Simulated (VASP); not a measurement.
Output of a VASP run:

File OSZICAR:
```
       N       E                     dE             d eps       ncg     rms          rms(c)
DAV:   1     0.202049620997E+03    0.20205E+03   -0.15992E+04  3504   0.155E+03
DAV:   2    -0.377738854483E+01   -0.20583E+03   -0.19971E+03  3786   0.385E+02
DAV:   3    -0.124462689247E+02   -0.86689E+01   -0.86503E+01  3660   0.889E+01
DAV:   4    -0.124898971283E+02   -0.43628E-01   -0.43621E-01  3960   0.631E+00
DAV:   5    -0.124900486974E+02   -0.15157E-03   -0.15156E-03  3800   0.328E-01    0.108E+01
DAV:   6    -0.107661513192E+02    0.17239E+01   -0.51651E+00  4487   0.441E+01    0.792E+00
DAV:   7    -0.108077319122E+02   -0.41581E-01   -0.85921E-01  3435   0.997E+00    0.458E+00
DAV:   8    -0.108019384334E+02    0.57935E-02   -0.14810E-01  3709   0.407E+00    0.709E-01
DAV:   9    -0.107934204488E+02    0.85180E-02   -0.40085E-02  4360   0.266E+00    0.864E-02
DAV:  10    -0.107940005495E+02   -0.58010E-03   -0.29334E-03  3449   0.681E-01    0.114E-01
DAV:  11    -0.107940812426E+02   -0.80693E-04   -0.11856E-04  3798   0.137E-01    0.361E-02
DAV:  12    -0.107941067915E+02   -0.25549E-04   -0.41929E-05  3436   0.632E-02    0.177E-02
DAV:  13    -0.107941085292E+02   -0.17377E-05   -0.61259E-06  3804   0.223E-02    0.405E-03
DAV:  14    -0.107941083997E+02    0.12949E-06   -0.67139E-07  2603   0.123E-02
   1 F= -.10794108E+02 E0= -.10794108E+02  d E =-.349778E-20
```

OUTCAR:
```
------------------------ aborting loop because EDIFF is reached ----------------------------------------
  FORCE on cell =-STRESS in cart. coord.  units (eV):
  Direction    XX          YY          ZZ          XY          YZ          ZX
  --------------------------------------------------------------------------------------
  Total        2.1346609      2.6444149      1.4751070      0.0000000      0.2838550      0.0000000
  in kB       88.9940507    110.2457030     61.4972361      0.0000000     11.8339177      0.0000000
  external PRESSURE =      86.9123299 kB  Pullay stress =       0.0000000 kB
  volume of cell :       38.43
      direct lattice vectors                 reciprocal lattice vectors
     0.000000000  2.620132000  2.741044000    -0.186879071  0.190830080  0.182412249
     2.675527000  0.000000000  2.741044000     0.186879071 -0.190830080  0.182412249
     2.675527000  2.620132000  0.000000000     0.186879071  0.190830080 -0.182412249
 POSITION                                       TOTAL-FORCE (eV/Angst)
 -----------------------------------------------------------------------------------
      0.00000      0.00000      0.00000         0.275025      0.000000      0.000000
      1.33776      1.31007      1.37052         0.188771      0.000000     -0.000000
      4.09918      3.93020      4.11157        -0.463796      0.000000      0.000000
 -----------------------------------------------------------------------------------
    total drift:                               -0.000271      0.000002      0.000002
  FREE ENERGIE OF THE ION-ELECTRON SYSTEM (eV)
  ---------------------------------------------------
  free  energy   TOTEN  =       -10.7941083997 eV

  energy  without entropy=      -10.7941083997  energy(sigma->0) =      -10.79410840
```
(Selected blocks of OUTCAR.)

### POSCAR
```
CdF2
1
    0.0000000000     2.6201320000     2.7410440000
    2.6755270000     0.0000000000     2.7410440000
    2.6755270000     2.6201320000     0.0000000000
Cd F
1 2
Direct
  0.0000000000   0.0000000000   0.0000000000
  0.2500000000   0.2500000000   0.2500000000
  0.7339490000   0.7660510000   0.7660510000
```

### Question
Write an INCAR and KPOINTS that could have produced this output.

### Answer
Several could match; the one computed here: the input of the run itself, PBE GGA, plane waves, VASP's PBE PAW potentials (set 64).

### INCAR
```
# general
SYSTEM  = CdF2
PREC    = Accurate
ENCUT   = 520   # plane-wave cut-off (eV)
LREAL   = F   # projection in real space or not
LASPH   = T   # aspherical one-centre terms

# electronic loop
EDIFF   = 1E-6
NELM    = 100   # most electronic steps
ALGO    = Normal
LMAXMIX = 4   # l cut-off of mixed one-centre charges

# smearing
ISMEAR  = 0   # Gaussian
SIGMA   = 0.05   # width (eV)

# functional
GGA     = PE   # PBE

# ions
ISIF    = 2   # forces and stress, cell fixed

# output
LWAVE   = F
LCHARG  = F
```

**KPOINTS**
```
Automatic mesh
0
Gamma
7 7 7
0 0 0
```

POTCAR, in this order: Cd F (PBE.64 set). Program: vasp_std.

The compound is CdF2 in the fluorite structure. The cell was not relaxed at this level, atoms are displaced from their ideal sites.
